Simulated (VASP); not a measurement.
Calculation: PBEsol GGA, VASP's PBE PAW potentials (set 64) (plane waves; VASP).

VASP input:

KPOINTS:
```
Automatic mesh
0
Gamma
7 7 4
0 0 0
```

### POSCAR
```
SiGe
1
    3.8317779446     0.0000000000     0.0000000000
   -1.9158889723     3.3184170317    -0.0000000000
    0.0000000000     0.0000000000     6.3239846005
Si Ge
2 2
Direct
  0.3333330000   0.6666670000   0.0004465371
  0.6666670000   0.3333330000   0.5004465371
  0.3333330000   0.6666670000   0.3745534629
  0.6666670000   0.3333330000   0.8745534629
```

**INCAR**
```
PREC = Accurate
NSW = 40   # most ionic steps
GGA = PS
LMAXMIX = 4   # l cut-off of mixed one-centre charges
NELM = 100   # most electronic steps
EDIFF = 1E-6
PSTRESS = 50   # kbar
ISMEAR = 0   # Gaussian
LREAL = .FALSE.   # projection in real space or not
IBRION = 2   # conjugate gradients
ISIF = 3   # ions, shape and volume
LCHARG = .FALSE.
ALGO = Normal
ENCUT = 500
LWAVE = .FALSE.
EDIFFG = -0.02
SYSTEM = SiGe
SIGMA = 0.05
LASPH = .TRUE.   # aspherical one-centre terms
```

POTCAR, in this order: Si Ge_d (PBE.64 set). Program: vasp_std.

Question: Estimate the energy per atom (σ→0), without the pressure–volume term.

Answer: 
- energy per atom (σ→0): -5.295 eV/atom

**OSZICAR**
```
...
DAV:   7    -0.211791905483E+02    0.14321E+00   -0.24953E-01  1140   0.337E+00    0.242E-01
DAV:   8    -0.211815343849E+02   -0.23438E-02   -0.20621E-02  1322   0.171E+00    0.110E-01
DAV:   9    -0.211817017285E+02   -0.16734E-03   -0.45914E-04  1352   0.227E-01    0.858E-02
DAV:  10    -0.211817974184E+02   -0.95690E-04   -0.13330E-04  1280   0.119E-01    0.257E-02
DAV:  11    -0.211818166775E+02   -0.19259E-04   -0.24619E-05  1170   0.324E-02    0.493E-03
DAV:  12    -0.211818181052E+02   -0.14277E-05   -0.20480E-06  1094   0.123E-02    0.217E-03
DAV:  13    -0.211818184172E+02   -0.31199E-06   -0.32825E-07   738   0.530E-03
   1 F= -.18672351E+02 E0= -.18672351E+02  d E =-.186724E+02
```

The structure was generated: SiGe was put into the wurtzite type (P6_3mc), which need not be its known phase. It was relaxed first under an external pressure of 5 GPa. With PSTRESS set, F and E0 in the last line of OSZICAR include the pressure–volume term, while the energies in the DAV lines don't.
